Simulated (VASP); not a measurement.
Level of theory: r2SCAN meta-GGA, VASP's PBE PAW potentials (set 64) (plane waves; VASP).

Input for VASP

**POSCAR**
```
SiW
1
    3.0385310836     0.0000000000    -0.0000000000
    0.0000000000     3.0385310836    -0.0000000000
    0.0000000000     0.0000000000     3.0385310836
W Si
1 1
Direct
  0.0000000000   0.0000000000   0.0000000000
  0.5000000000   0.5000000000   0.5000000000
```

File KPOINTS:
```
Regular mesh
0
G
11 11 11
0 0 0
```

INCAR:
```
LMAXMIX = 6   ! l cut-off of mixed one-centre charges
LWAVE = F
LASPH = T
SYSTEM = SiW
LMIXTAU = T
NSW = 60   ! most ionic steps
ENCUT = 400   ! plane-wave cut-off (eV)
PREC = Accurate
METAGGA = R2SCAN
ISMEAR = 1   ! Methfessel-Paxton
SIGMA = 0.1   ! width (eV)
LREAL = F
ISIF = 3
LCHARG = F
EDIFF = 1E-6
ALGO = Normal   ! blocked Davidson
EDIFFG = -0.01
NELM = 100   ! most electronic steps
IBRION = 2   ! conjugate gradients
```

POTCAR, in this order: W_sv Si (PBE.64 set). Program: vasp_std.

Unless said otherwise, spin-orbit coupling is left out, though it shifts the bands of the heavy elements here.

Task: Predict the energy per atom (σ→0), band gap (on the k-mesh).

Result: 
```json
{
  "energy per atom (σ→0)": "-29.839 eV/atom",
  "band gap (on the k-mesh)": "none (metal, semimetal or under 0.01 eV)"
}
```

File OSZICAR:
```
...
DAV:   2    -0.596797341063E+02    0.22868E-03   -0.70876E-04  1546   0.284E-01    0.300E-02
DAV:   3    -0.596797201021E+02    0.14004E-04   -0.34274E-05  1756   0.668E-02    0.196E-02
DAV:   4    -0.596797122178E+02    0.78844E-05   -0.15068E-05  1526   0.335E-02    0.826E-03
DAV:   5    -0.596797052224E+02    0.69954E-05   -0.14085E-05  1476   0.448E-02    0.580E-03
DAV:   6    -0.596797118875E+02   -0.66651E-05   -0.12567E-05  1456   0.408E-02    0.260E-03
DAV:   7    -0.596797144946E+02   -0.26071E-05   -0.13764E-06   968   0.137E-02    0.143E-03
DAV:   8    -0.596797145437E+02   -0.49140E-07   -0.78840E-08   733   0.338E-03
   3 F= -.59679715E+02 E0= -.59678853E+02  d E =-.469098E-05
```

The structure was generated: SiW was put into the CsCl type (Pm-3m), which need not be its known phase. This run relaxes it. Symmetry was kept, so distortions that lower it aren't found. The start is the result of an earlier pass.
